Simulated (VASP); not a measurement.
These are revPBE GGA, VASP's PBE PAW potentials (set 64) (plane waves; VASP) values and carry that method's errors.

VASP ran on this input.

INCAR:
```
NEDOS=601
EDIFF=1E-7   # SCF stop (eV)
GGA=RE
SYSTEM=Li2Se
LREAL=F   # projection in real space or not
LMAXMIX=4   # l cut-off of mixed one-centre charges
ISMEAR=-5   # tetrahedra, Bloechl
LORBIT=11   # lm-projected
LWAVE=F
NELM=100   # most electronic steps
LCHARG=T
PREC=Accurate
ISIF=2   # forces and stress, cell fixed
ENCUT=520
LASPH=T   # aspherical one-centre terms
ALGO=Normal   # blocked Davidson
LEFG=T
```

**POSCAR**
```
Li2Se
1
    0.0000000000     3.0377870861     3.0377870861
    3.0377870861     0.0000000000     3.0377870861
    3.0377870861     3.0377870861     0.0000000000
Li Se
2 1
Direct
  0.2500000000   0.2500000000   0.2500000000
  0.7500000000   0.7500000000   0.7500000000
  0.0000000000   0.0000000000   0.0000000000
```

File KPOINTS:
```
Automatic mesh
0
Gamma
7 7 7
0 0 0
```

POTCAR, in this order: Li_sv Se (PBE.64 set). Program: vasp_std.

The run wrote:

### OUTCAR
```
 ion  position               nearest neighbor table
   1  0.250  0.250  0.250-   3 2.63   3 2.63   3 2.63   3 2.63
   2  0.750  0.750  0.750-   3 2.63   3 2.63   3 2.63   3 2.63
   3  0.000  0.000  0.000-   2 2.63   2 2.63   2 2.63   1 2.63   2 2.63   1 2.63   1 2.63   1 2.63
  LATTYP: Found a face centered cubic cell.
 ALAT       =     6.0755741722
 Subroutine PRICEL returns:
 Original cell was already a primitive cell.
 Subroutine GETGRP returns: Found 48 space group operations
The static configuration has the point symmetry O_h .
The dynamic configuration has the point symmetry O_h .
 Subroutine INISYM returns: Found 48 space group operations
 Subroutine IBZKPT returns following result:
 Found     20 irreducible k-points:

 Following reciprocal coordinates:
            Coordinates               Weight
  0.000000  0.000000  0.000000      1.000000
  0.142857  0.000000  0.000000      8.000000
  0.285714  0.000000  0.000000      8.000000
  0.428571  0.000000  0.000000      8.000000
  0.142857  0.142857  0.000000      6.000000
  0.285714  0.142857  0.000000     24.000000
  0.428571  0.142857  0.000000     24.000000
 -0.428571  0.142857  0.000000     24.000000
 -0.285714  0.142857  0.000000     24.000000
 -0.142857  0.142857  0.000000     12.000000
  0.285714  0.285714  0.000000      6.000000
  0.428571  0.285714  0.000000     24.000000
 -0.428571  0.285714  0.000000     24.000000
 -0.285714  0.285714  0.000000     12.000000
  0.428571  0.428571  0.000000      6.000000
 -0.428571  0.428571  0.000000     12.000000
  0.428571  0.285714  0.142857     24.000000
 -0.428571  0.285714  0.142857     48.000000
 -0.428571  0.428571  0.142857     24.000000
 -0.285714  0.428571  0.142857     24.000000
   k-points           NKPTS =     20   k-points in BZ     NKDIM =     20   number of bands    NBANDS=     10
   number of dos      NEDOS =    601   number of ions     NIONS =      3
   total plane-waves  NPLWV =  32768
...
```

### OSZICAR
```
       N       E                     dE             d eps       ncg     rms          rms(c)
DAV:   1     0.376811074159E+02    0.37681E+02   -0.56641E+03   400   0.116E+03
DAV:   2    -0.459926532162E+01   -0.42280E+02   -0.40776E+02   510   0.188E+02
DAV:   3    -0.105154446568E+02   -0.59162E+01   -0.59028E+01   702   0.541E+01
DAV:   4    -0.107667179273E+02   -0.25127E+00   -0.25113E+00   600   0.126E+01
DAV:   5    -0.107709181304E+02   -0.42002E-02   -0.42000E-02   586   0.159E+00    0.282E+00
DAV:   6    -0.105979012537E+02    0.17302E+00   -0.32896E-01   428   0.260E+00    0.179E+00
DAV:   7    -0.105937142494E+02    0.41870E-02   -0.16425E-01   548   0.206E+00    0.765E-01
DAV:   8    -0.106068988987E+02   -0.13185E-01   -0.28376E-02   492   0.109E+00    0.211E-01
DAV:   9    -0.106072698690E+02   -0.37097E-03   -0.15684E-03   560   0.235E-01    0.101E-01
DAV:  10    -0.106079600381E+02   -0.69017E-03   -0.15963E-03   422   0.232E-01    0.473E-02
DAV:  11    -0.106079817077E+02   -0.21670E-04   -0.84978E-05   526   0.596E-02    0.238E-02
DAV:  12    -0.106079885530E+02   -0.68453E-05   -0.36135E-05   424   0.357E-02    0.484E-03
DAV:  13    -0.106079878949E+02    0.65811E-06   -0.73410E-07   588   0.546E-03    0.599E-04
DAV:  14    -0.106079880950E+02   -0.20014E-06   -0.18210E-07   446   0.291E-03    0.113E-03
DAV:  15    -0.106079878925E+02    0.20256E-06   -0.13870E-08   312   0.830E-04    0.492E-05
DAV:  16    -0.106079878783E+02    0.14233E-07   -0.21438E-09   212   0.416E-04
   1 F= -.10607988E+02 E0= -.10607988E+02  d E =0.000000E+00
```

### OUTCAR
```
------------------------ aborting loop because EDIFF is reached ----------------------------------------
  FORCE on cell =-STRESS in cart. coord.  units (eV):
  Direction    XX          YY          ZZ          XY          YZ          ZX
  --------------------------------------------------------------------------------------
  Total        0.0129946      0.0129946      0.0129946     -0.0000000      0.0000000      0.0000000
  in kB        0.3713392      0.3713392      0.3713392     -0.0000000      0.0000000      0.0000000
  external PRESSURE =       0.3713392 kB  Pullay stress =       0.0000000 kB
  volume of cell :       56.07
      direct lattice vectors                 reciprocal lattice vectors
     0.000000000  3.037787086  3.037787086    -0.164593497  0.164593497  0.164593497
     3.037787086  0.000000000  3.037787086     0.164593497 -0.164593497  0.164593497
     3.037787086  3.037787086  0.000000000     0.164593497  0.164593497 -0.164593497
 POSITION                                       TOTAL-FORCE (eV/Angst)
 -----------------------------------------------------------------------------------
      1.51889      1.51889      1.51889         0.000000      0.000000      0.000000
      4.55668      4.55668      4.55668        -0.000000      0.000000     -0.000000
      0.00000      0.00000      0.00000         0.000000     -0.000000      0.000000
 -----------------------------------------------------------------------------------
    total drift:                                0.000000     -0.000000      0.000000
  FREE ENERGIE OF THE ION-ELECTRON SYSTEM (eV)
  ---------------------------------------------------
  free  energy   TOTEN  =       -10.6079878783 eV

  energy  without entropy=      -10.6079878783  energy(sigma->0) =      -10.60798788

 total charge

# of ion       s       p       d       tot
------------------------------------------
    1        2.016   0.045   0.000   2.061
    2        2.016   0.045   0.000   2.061
    3        1.418   2.498   0.003   3.919
--------------------------------------------------
tot          5.451   2.587   0.003   8.041

 Electric field gradients after diagonalization (V/A^2)
 (convention: |V_zz| > |V_xx| > |V_yy|)
----------------------------------------------------------------------
 ion       V_xx      V_yy      V_zz     asymmetry (V_yy - V_xx)/ V_zz
----------------------------------------------------------------------
   1      -0.007    -0.007     0.013       0.000
   2      -0.007    -0.007     0.013       0.000
   3      -0.000    -0.000     0.000       0.000
```
(Selected blocks of OUTCAR.)

The compound is Li2Se in the antifluorite structure. It was relaxed first.
